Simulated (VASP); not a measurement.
Given:

```
CELL_PARAMETERS angstrom
      0.00000     2.33185     2.31004
      2.34309     0.00000     2.31004
      2.34309     2.33185     0.00000
ATOMIC_POSITIONS crystal
  Zr 0.00000 0.00000 0.00000
  C  0.47882 0.52118 0.52118
```

Calculation: PBE GGA, VASP's PBE PAW potentials (set 64) (plane waves; VASP 6.6.1). Numerical set-up: 520 eV cut-off, 12×12×12 Γ-centred mesh, first-order Methfessel-Paxton smearing of 0.10 eV, potentials Zr_sv C.

Problem. Give the force on each atom (eV/Å).

Solution. 
```
atom      Fx     Fy     Fz
----  ------  -----  -----
Zr1    0.676  0.000  0.000
C2    -0.676  0.000  0.000
```

Problem. Give the stress tensor in GPa (positive for a compressed cell).

Solution. 
```
 8.29   0.00   0.00
 0.00   7.45   0.00
 0.00   0.00  11.39
```
The pressure is its mean diagonal, 9.04 GPa.

The compound is ZrC in the rock salt structure. The cell was not relaxed at this level, atoms are displaced from their ideal sites.
